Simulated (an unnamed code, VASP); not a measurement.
**SiC (wurtzite SiC, size series): VASP beside the unnamed code**

One calculation is typed for both programs; each brings its own data sets. How far apart do they land? Of the first pair: The structure shown is the start of the unnamed-code relaxation below; VASP solves that cell, so the two are compared at the walk's first step.

Calculated with the unnamed code; plane waves, with VASP 6.6.1 beside it; r2SCAN.

### Step 1. Starting point

The cell holds 72 atoms: 36 Si and 36 C. Cell: a = 9.228 Å, b = 9.228 Å, c = 10.096 Å, α = 90.0°, β = 90.0°, γ = 120.0°. It derives from SiC (wurtzite), repeated 3×3×2. As first built, before any earlier steps moved the atoms or strained the cell (in the runner's words): wurtzite SiC (a = 3.076 A, c = 5.048 A), 3 x 3 x 2 conventional cells; ideal positions.

### Step 2. The unnamed code: relaxation, r2SCAN

The unnamed code runs on its default PAW (the set named soft_2) files.

The two programs are compared at the cell with which this relaxation starts, whose forces are those of its first step.

File input.yaml:

```yaml
crystal:
  lattice:
    - [9.228, 0.0, 0.0]
    - [-4.614, 7.99168, 0.0]
    - [0.0, 0.0, 10.096]
  atoms:
    - { symbol: Si, position: [0.0, 0.0, 0.0] }
    - { symbol: C, position: [0.11111, 0.22222, 0.0625] }
    - { symbol: Si, position: [0.11111, 0.22222, 0.25] }
    - { symbol: C, position: [0.0, 0.0, 0.3125] }
    - { symbol: Si, position: [0.0, 0.0, 0.5] }
    - { symbol: C, position: [0.11111, 0.22222, 0.5625] }
    - { symbol: Si, position: [0.11111, 0.22222, 0.75] }
    - { symbol: C, position: [0.0, 0.0, 0.8125] }
    - { symbol: Si, position: [0.0, 0.33333, 0.0] }
    - { symbol: C, position: [0.11111, 0.55556, 0.0625] }
    - { symbol: Si, position: [0.11111, 0.55556, 0.25] }
    - { symbol: C, position: [0.0, 0.33333, 0.3125] }
    - { symbol: Si, position: [0.0, 0.33333, 0.5] }
    - { symbol: C, position: [0.11111, 0.55556, 0.5625] }
    - { symbol: Si, position: [0.11111, 0.55556, 0.75] }
    - { symbol: C, position: [0.0, 0.33333, 0.8125] }
    - { symbol: Si, position: [0.0, 0.66667, 0.0] }
    - { symbol: C, position: [0.11111, 0.88889, 0.0625] }
    - { symbol: Si, position: [0.11111, 0.88889, 0.25] }
    - { symbol: C, position: [0.0, 0.66667, 0.3125] }
    - { symbol: Si, position: [0.0, 0.66667, 0.5] }
    - { symbol: C, position: [0.11111, 0.88889, 0.5625] }
    - { symbol: Si, position: [0.11111, 0.88889, 0.75] }
    - { symbol: C, position: [0.0, 0.66667, 0.8125] }
    - { symbol: Si, position: [0.33333, 0.0, 0.0] }
    - { symbol: C, position: [0.44444, 0.22222, 0.0625] }
    - { symbol: Si, position: [0.44444, 0.22222, 0.25] }
    - { symbol: C, position: [0.33333, 0.0, 0.3125] }
    - { symbol: Si, position: [0.33333, 0.0, 0.5] }
    - { symbol: C, position: [0.44444, 0.22222, 0.5625] }
    - { symbol: Si, position: [0.44444, 0.22222, 0.75] }
    - { symbol: C, position: [0.33333, 0.0, 0.8125] }
    - { symbol: Si, position: [0.33333, 0.33333, 0.0] }
    - { symbol: C, position: [0.44444, 0.55556, 0.0625] }
    - { symbol: Si, position: [0.44444, 0.55556, 0.25] }
    - { symbol: C, position: [0.33333, 0.33333, 0.3125] }
    - { symbol: Si, position: [0.33333, 0.33333, 0.5] }
    - { symbol: C, position: [0.44444, 0.55556, 0.5625] }
    - { symbol: Si, position: [0.44444, 0.55556, 0.75] }
    - { symbol: C, position: [0.33333, 0.33333, 0.8125] }
    - { symbol: Si, position: [0.33333, 0.66667, 0.0] }
    - { symbol: C, position: [0.44444, 0.88889, 0.0625] }
    - { symbol: Si, position: [0.44444, 0.88889, 0.25] }
    - { symbol: C, position: [0.33333, 0.66667, 0.3125] }
    - { symbol: Si, position: [0.33333, 0.66667, 0.5] }
    - { symbol: C, position: [0.44444, 0.88889, 0.5625] }
    - { symbol: Si, position: [0.44444, 0.88889, 0.75] }
    - { symbol: C, position: [0.33333, 0.66667, 0.8125] }
    - { symbol: Si, position: [0.66667, 0.0, 0.0] }
    - { symbol: C, position: [0.77778, 0.22222, 0.0625] }
    - { symbol: Si, position: [0.77778, 0.22222, 0.25] }
    - { symbol: C, position: [0.66667, 0.0, 0.3125] }
    - { symbol: Si, position: [0.66667, 0.0, 0.5] }
    - { symbol: C, position: [0.77778, 0.22222, 0.5625] }
    - { symbol: Si, position: [0.77778, 0.22222, 0.75] }
    - { symbol: C, position: [0.66667, 0.0, 0.8125] }
    - { symbol: Si, position: [0.66667, 0.33333, 0.0] }
    - { symbol: C, position: [0.77778, 0.55556, 0.0625] }
    - { symbol: Si, position: [0.77778, 0.55556, 0.25] }
    - { symbol: C, position: [0.66667, 0.33333, 0.3125] }
    - { symbol: Si, position: [0.66667, 0.33333, 0.5] }
    - { symbol: C, position: [0.77778, 0.55556, 0.5625] }
    - { symbol: Si, position: [0.77778, 0.55556, 0.75] }
    - { symbol: C, position: [0.66667, 0.33333, 0.8125] }
    - { symbol: Si, position: [0.66667, 0.66667, 0.0] }
    - { symbol: C, position: [0.77778, 0.88889, 0.0625] }
    - { symbol: Si, position: [0.77778, 0.88889, 0.25] }
    - { symbol: C, position: [0.66667, 0.66667, 0.3125] }
    - { symbol: Si, position: [0.66667, 0.66667, 0.5] }
    - { symbol: C, position: [0.77778, 0.88889, 0.5625] }
    - { symbol: Si, position: [0.77778, 0.88889, 0.75] }
    - { symbol: C, position: [0.66667, 0.66667, 0.8125] }
kpoints:
  mp_grid: { grid: [1, 1, 1] }
hamiltonian:
  xc: r2scan
scf:
  occupations: { method: fermi_dirac, width: 0.025 }
output:
  forces: true
relax:
  f_tol: 0.05
  max_steps: 200
```

On the command line:

```
$ dft run input.yaml --threads 4 --pin off --max-ram 8192MiB --backend cpu --events-out ev --progress --plain --runs-dir out
```

Numbers of over 12 decimals in the logs are rounded to 6 here.

Log:

```text
Warning: the atoms were moved onto the symmetric positions of the space group found under crystal.symmetry.tolerance 1.0e-5 (fractional; no operation is sought that the atoms, as they stand in a round, miss by more than twice it, and no atom is moved by as much as it), and the run uses the moved positions. Before a round's move an operation carried an atom to 1.08e-4 Å from where it should land, the largest such dist [...]
[...]
atom  25  Si     0.00000000     0.00000000     0.00331304
  atom  26  C     -0.00000000    -0.00000000    -0.00332160
  atom  27  Si     0.00000000     0.00000000     0.00331304
  atom  28  C      0.00000000    -0.00000000    -0.00332160
  atom  29  Si     0.00000000     0.00000000     0.00331304
  atom  30  C     -0.00000000    -0.00000000    -0.00332160
  atom  31  Si     0.00000000     0.00000000     0.00331304
  atom  32  C      0.00000000    -0.00000000    -0.00332160
  atom  33  Si    -0.00000000     0.00000000     0.00331304
  atom  34  C     -0.00000000    -0.00000000    -0.00332160
  atom  35  Si     0.00000000     0.00000000     0.00331304
  atom  36  C      0.00000000    -0.00000000    -0.00332160
  atom  37  Si    -0.00000000     0.00000000     0.00331304
  atom  38  C     -0.00000000    -0.00000000    -0.00332160
  atom  39  Si     0.00000000     0.00000000     0.00331304
  atom  40  C      0.00000000    -0.00000000    -0.00332160
  atom  41  Si     0.00000000     0.00000000     0.00331304
  atom  42  C     -0.00000000    -0.00000000    -0.00332160
  atom  43  Si    -0.00000000     0.00000000     0.00331304
  atom  44  C      0.00000000    -0.00000000    -0.00332160
  atom  45  Si    -0.00000000     0.00000000     0.00331304
  atom  46  C     -0.00000000    -0.00000000    -0.00332160
  atom  47  Si    -0.00000000     0.00000000     0.00331304
  atom  48  C      0.00000000    -0.00000000    -0.00332160
[...]
atom  65  Si     0.00000000     0.00000000     0.00331304
  atom  66  C     -0.00000000    -0.00000000    -0.00332160
  atom  67  Si     0.00000000     0.00000000     0.00331304
  atom  68  C      0.00000000    -0.00000000    -0.00332160
  atom  69  Si     0.00000000     0.00000000     0.00331304
  atom  70  C     -0.00000000    -0.00000000    -0.00332160
  atom  71  Si     0.00000000     0.00000000     0.00331304
  atom  72  C      0.00000000    -0.00000000    -0.00332160
  max |Σ_I F_I| component: 3.08e-4 eV/Å
--- Relaxed structure (3 steps of the walk, 3 accepted, 0 SCFs on fresh bases) ---
  F+E_penalty+E_count = -32078.87283706 eV   max|allowed force component| = 3.326e-3 eV/Å
  atoms:
    - { symbol: Si, position: [-3.774696336647011e-17, -1.8995876239012727e-17, 0.000643271] }
    - { symbol: C, position: [0.111111, 0.222222, 0.061857] }
    - { symbol: Si, position: [0.111111, 0.222222, 0.250643] }
    - { symbol: C, position: [-3.77620004747513e-17, -1.9025950455575117e-17, 0.311857] }
    - { symbol: Si, position: [-3.774696336647011e-17, -1.8995876239012727e-17, 0.500643] }
    - { symbol: C, position: [0.111111, 0.222222, 0.561857] }
    - { symbol: Si, position: [0.111111, 0.222222, 0.750643] }
    - { symbol: C, position: [-3.77620004747513e-17, -1.9025950455575117e-17, 0.811857] }
    - { symbol: Si, position: [-5.551115123125783e-17, 0.333333, 0.000643271] }
    - { symbol: C, position: [0.111111, 0.555556, 0.061857] }
    - { symbol: Si, position: [0.111111, 0.555556, 0.250643] }
    - { symbol: C, position: [-5.551115123125783e-17, 0.333333, 0.311857] }
    - { symbol: Si, position: [-5.551115123125783e-17, 0.333333, 0.500643] }
    - { symbol: C, position: [0.111111, 0.555556, 0.561857] }
    - { symbol: Si, position: [0.111111, 0.555556, 0.750643] }
    - { symbol: C, position: [-5.551115123125783e-17, 0.333333, 0.811857] }
    - { symbol: Si, position: [-5.551115123125783e-17, 0.666667, 0.000643271] }
    - { symbol: C, position: [0.111111, 0.888889, 0.061857] }
    - { symbol: Si, position: [0.111111, 0.888889, 0.250643] }
    - { symbol: C, position: [-5.551115123125783e-17, 0.666667, 0.311857] }
    - { symbol: Si, position: [-5.551115123125783e-17, 0.666667, 0.500643] }
    - { symbol: C, position: [0.111111, 0.888889, 0.561857] }
    - { symbol: Si, position: [0.111111, 0.888889, 0.750643] }
    - { symbol: C, position: [-5.551115123125783e-17, 0.666667, 0.811857] }
    - { symbol: Si, position: [0.333333, -1.8995876239012727e-17, 0.000643271] }
    - { symbol: C, position: [0.444444, 0.222222, 0.061857] }
    - { symbol: Si, position: [0.444444, 0.222222, 0.250643] }
    - { symbol: C, position: [0.333333, -1.9025950455575117e-17, 0.311857] }
    - { symbol: Si, position: [0.333333, -1.8995876239012727e-17, 0.500643] }
    - { symbol: C, position: [0.444444, 0.222222, 0.561857] }
    - { symbol: Si, position: [0.444444, 0.222222, 0.750643] }
    - { symbol: C, position: [0.333333, -1.9025950455575117e-17, 0.811857] }
    - { symbol: Si, position: [0.333333, 0.333333, 0.000643271] }
    - { symbol: C, position: [0.444444, 0.555556, 0.061857] }
    - { symbol: Si, position: [0.444444, 0.555556, 0.250643] }
    - { symbol: C, position: [0.333333, 0.333333, 0.311857] }
    - { symbol: Si, position: [0.333333, 0.333333, 0.500643] }
    - { symbol: C, position: [0.444444, 0.555556, 0.561857] }
    - { symbol: Si, position: [0.444444, 0.555556, 0.750643] }
    - { symbol: C, position: [0.333333, 0.333333, 0.811857] }
    - { symbol: Si, position: [0.333333, 0.666667, 0.000643271] }
    - { symbol: C, position: [0.444444, 0.888889, 0.061857] }
    - { symbol: Si, position: [0.444444, 0.888889, 0.250643] }
    - { symbol: C, position: [0.333333, 0.666667, 0.311857] }
    - { symbol: Si, position: [0.333333, 0.666667, 0.500643] }
    - { symbol: C, position: [0.444444, 0.888889, 0.561857] }
    - { symbol: Si, position: [0.444444, 0.888889, 0.750643] }
    - { symbol: C, position: [0.333333, 0.666667, 0.811857] }
[...]
- { symbol: Si, position: [0.666667, 0.333333, 0.000643271] }
    - { symbol: C, position: [0.777778, 0.555556, 0.061857] }
    - { symbol: Si, position: [0.777778, 0.555556, 0.250643] }
    - { symbol: C, position: [0.666667, 0.333333, 0.311857] }
    - { symbol: Si, position: [0.666667, 0.333333, 0.500643] }
    - { symbol: C, position: [0.777778, 0.555556, 0.561857] }
    - { symbol: Si, position: [0.777778, 0.555556, 0.750643] }
    - { symbol: C, position: [0.666667, 0.333333, 0.811857] }
    - { symbol: Si, position: [0.666667, 0.666667, 0.000643271] }
    - { symbol: C, position: [0.777778, 0.888889, 0.061857] }
    - { symbol: Si, position: [0.777778, 0.888889, 0.250643] }
    - { symbol: C, position: [0.666667, 0.666667, 0.311857] }
    - { symbol: Si, position: [0.666667, 0.666667, 0.500643] }
    - { symbol: C, position: [0.777778, 0.888889, 0.561857] }
    - { symbol: Si, position: [0.777778, 0.888889, 0.750643] }
    - { symbol: C, position: [0.666667, 0.666667, 0.811857] }
```

The job ended after 32 s (4 threads of Arm Neoverse V1, shared host; peak memory 2.2 GiB).

### Step 3. VASP: single point, r2SCAN, start cell, pair 1

The same cell, functional, mesh and smearing now go to VASP, with its own data sets.

Lines of VASP's logs that name or quote its potential files are left out.

File INCAR:

```
SYSTEM = SiC
PREC = Accurate
ENCUT = 580
EDIFF = 1E-06
NELM = 120
ISMEAR = -1
SIGMA = 0.025
LREAL = Auto
ALGO = Normal
METAGGA = R2SCAN
LASPH = .TRUE.
NBANDS = 200
LORBIT = 11
LWAVE = .FALSE.
LCHARG = .FALSE.
ISIF = 2
GGA_COMPAT = .FALSE.
EFERMI = MIDGAP
LMIXTAU = .TRUE.
NCORE = 2
```

File POSCAR:

```
SiC
1.0
    9.2280000000      0.0000000000      0.0000000000
   -4.6140000000      7.9916800000      0.0000000000
    0.0000000000      0.0000000000     10.0960000000
Si C
36 36
Direct
    0.9999968022      0.9999990268      0.0000000000
    0.1111079134      0.2222212490      0.2500000000
    0.9999968022      0.9999990268      0.5000000000
    0.1111079134      0.2222212490      0.7500000000
    0.9999968022      0.3333323601      0.0000000000
    0.1111079134      0.5555545823      0.2500000000
    0.9999968022      0.3333323601      0.5000000000
    0.1111079134      0.5555545823      0.7500000000
    0.9999968022      0.6666656935      0.0000000000
    0.1111079134      0.8888879157      0.2500000000
    0.9999968022      0.6666656935      0.5000000000
    0.1111079134      0.8888879157      0.7500000000
    0.3333301356      0.9999990268      0.0000000000
    0.4444412467      0.2222212490      0.2500000000
    0.3333301356      0.9999990268      0.5000000000
    0.4444412467      0.2222212490      0.7500000000
    0.3333301356      0.3333323601      0.0000000000
    0.4444412467      0.5555545823      0.2500000000
    0.3333301356      0.3333323601      0.5000000000
    0.4444412467      0.5555545823      0.7500000000
    0.3333301356      0.6666656935      0.0000000000
    0.4444412467      0.8888879157      0.2500000000
    0.3333301356      0.6666656935      0.5000000000
    0.4444412467      0.8888879157      0.7500000000
    0.6666634689      0.9999990268      0.0000000000
    0.7777745800      0.2222212490      0.2500000000
    0.6666634689      0.9999990268      0.5000000000
    0.7777745800      0.2222212490      0.7500000000
    0.6666634689      0.3333323601      0.0000000000
    0.7777745800      0.5555545823      0.2500000000
    0.6666634689      0.3333323601      0.5000000000
    0.7777745800      0.5555545823      0.7500000000
    0.6666634689      0.6666656935      0.0000000000
    0.7777745800      0.8888879157      0.2500000000
    0.6666634689      0.6666656935      0.5000000000
    0.7777745800      0.8888879157      0.7500000000
    0.1111079134      0.2222212490      0.0625000000
    0.9999968022      0.9999990268      0.3125000000
    0.1111079134      0.2222212490      0.5625000000
    0.9999968022      0.9999990268      0.8125000000
    0.1111079134      0.5555545823      0.0625000000
    0.9999968022      0.3333323601      0.3125000000
    0.1111079134      0.5555545823      0.5625000000
    0.9999968022      0.3333323601      0.8125000000
    0.1111079134      0.8888879157      0.0625000000
    0.9999968022      0.6666656935      0.3125000000
    0.1111079134      0.8888879157      0.5625000000
    0.9999968022      0.6666656935      0.8125000000
    0.4444412467      0.2222212490      0.0625000000
    0.3333301356      0.9999990268      0.3125000000
    0.4444412467      0.2222212490      0.5625000000
    0.3333301356      0.9999990268      0.8125000000
    0.4444412467      0.5555545823      0.0625000000
    0.3333301356      0.3333323601      0.3125000000
    0.4444412467      0.5555545823      0.5625000000
    0.3333301356      0.3333323601      0.8125000000
    0.4444412467      0.8888879157      0.0625000000
    0.3333301356      0.6666656935      0.3125000000
    0.4444412467      0.8888879157      0.5625000000
    0.3333301356      0.6666656935      0.8125000000
    0.7777745800      0.2222212490      0.0625000000
    0.6666634689      0.9999990268      0.3125000000
    0.7777745800      0.2222212490      0.5625000000
    0.6666634689      0.9999990268      0.8125000000
    0.7777745800      0.5555545823      0.0625000000
    0.6666634689      0.3333323601      0.3125000000
    0.7777745800      0.5555545823      0.5625000000
    0.6666634689      0.3333323601      0.8125000000
    0.7777745800      0.8888879157      0.0625000000
    0.6666634689      0.6666656935      0.3125000000
    0.7777745800      0.8888879157      0.5625000000
    0.6666634689      0.6666656935      0.8125000000
```

File KPOINTS:

```
Automatic mesh
0
Gamma
1 1 1
0 0 0
```

The projector-augmented-wave data sets are Si and C (PBE family, release 64).

On the command line:

```
$ mpirun -np 8 vasp_gam
```

Log:

```text
[banner, memory and clock lines left out]
running    8 mpi-ranks, on    1 nodes
[...]
|                                                                             |
|               ----> ADVICE to this user running VASP <----                  |
|                                                                             |
|     You enforced a specific xc type in the INCAR file but a different       |
|     [... a line on the potential file left out ...]
|     I HOPE YOU KNOW WHAT YOU ARE DOING!                                     |
|                                                                             |

 LDA part: xc-table for (None), standard interpolation
 POSCAR, INCAR and KPOINTS ok, starting setup
[...]
entering main loop
       N       E                     dE             d eps       ncg     rms          rms(c)
DAV:   1     0.164503281877E+04    0.16450E+04   -0.16585E+05   400   0.156E+03
DAV:   2    -0.597927630382E+03   -0.22430E+04   -0.20771E+04   512   0.295E+02
DAV:   3    -0.793229824117E+03   -0.19530E+03   -0.19278E+03   488   0.833E+01
DAV:   4    -0.797986332459E+03   -0.47565E+01   -0.47345E+01   488   0.140E+01
[...]
DAV:  21    -0.686637593553E+03   -0.32618E-04   -0.66129E-06   432   0.827E-03    0.289E-03
DAV:  22    -0.686637596211E+03   -0.26578E-05   -0.65870E-07   224   0.221E-03    0.164E-03
DAV:  23    -0.686637596316E+03   -0.10461E-06   -0.10194E-07   224   0.805E-04
   1 F= -.68663760E+03 E0= -.68663760E+03  d E =0.000000E+00
```

Hardware: 8 MPI ranks of Intel Xeon Platinum 8259CL at 2.50GHz (Skylake/Cascade Lake), shared host.

OUTCAR, selected parts (step 3):

```text
 POSITION                                       TOTAL-FORCE (eV/Angst)
 -----------------------------------------------------------------------------------
      4.61397      7.99167      0.00000        -0.000000     -0.000000      0.237651
     -0.00003      1.77592      2.52400        -0.000000      0.000000      0.237651
      4.61397      7.99167      5.04800        -0.000000     -0.000000      0.237651
     -0.00003      1.77592      7.57200         0.000000      0.000000      0.237651
      7.68997      2.66389      0.00000        -0.000000     -0.000000      0.237651
     -1.53803      4.43981      2.52400        -0.000000     -0.000000      0.237651
      7.68997      2.66389      5.04800        -0.000000     -0.000000      0.237651
     -1.53803      4.43981      7.57200        -0.000000     -0.000000      0.237651
      6.15197      5.32778      0.00000        -0.000000     -0.000000      0.237651
     -3.07603      7.10371      2.52400        -0.000000     -0.000000      0.237651
      6.15197      5.32778      5.04800        -0.000000      0.000000      0.237651
     -3.07603      7.10371      7.57200         0.000000      0.000000      0.237651
     -1.53803      7.99167      0.00000        -0.000000      0.000000      0.237651
      3.07597      1.77592      2.52400        -0.000000      0.000000      0.237651
[...]
-----------------------------------------------------------------------------------
    total drift:                                0.014894      0.116252     -0.080454

  FREE ENERGIE OF THE ION-ELECTRON SYSTEM (eV)
  ---------------------------------------------------
  free  energy   TOTEN  =      -686.6375963159 eV

  energy  without entropy=     -686.6375963159  energy(sigma->0) =     -686.63759632
```

The run ends at a pressure of 0.26 GPa, with forces up to 0.24 eV/Å.

### Step 4. Differences

Known differences besides the potentials themselves: VASP keeps PBE cores, the unnamed code makes them for the functional; the unnamed code takes its cutoff from its data sets, VASP runs at 580 eV. Total energies have different zeros and are not compared.

Forces on 7 of the 72 atoms, those with the largest forces and the largest differences (eV/Å; atoms numbered as in POSCAR):

| atom | unnamed code x, y, z | VASP x, y, z |
| --- | --- | --- |
| Si1 | 0.000, 0.000, 0.238 | 0.000, 0.000, 0.238 |
| Si2 | 0.000, 0.000, 0.238 | 0.000, 0.000, 0.238 |
| Si3 | 0.000, 0.000, 0.238 | 0.000, 0.000, 0.238 |
| Si4 | 0.000, 0.000, 0.238 | 0.000, 0.000, 0.238 |
| Si5 | 0.000, 0.000, 0.238 | 0.000, 0.000, 0.238 |
| Si6 | 0.000, 0.000, 0.238 | 0.000, 0.000, 0.238 |
| Si7 | 0.000, 0.000, 0.238 | 0.000, 0.000, 0.238 |

The forces differ by 0.4 meV/Å r.m.s., which is 0.3 % of the r.m.s. force of 0.137 eV/Å (both taken over all components).

[end of part 1 of 3]

[Lines on the potential files, build, host, timing and source positions are cut from VASP's logs without a mark.]

[Logs are printed without paths, hosts, clocks, repeated set-up lines and the standing remarks that a program may print on its own settings, such as how far it seeks lower states.]

[Hosts, paths, dates, database ids (printed as entryN), source tags and the programs' standing remarks are cut or masked in the printed files.]

[VASP runs that did not converge can be left out without a line of their own.]
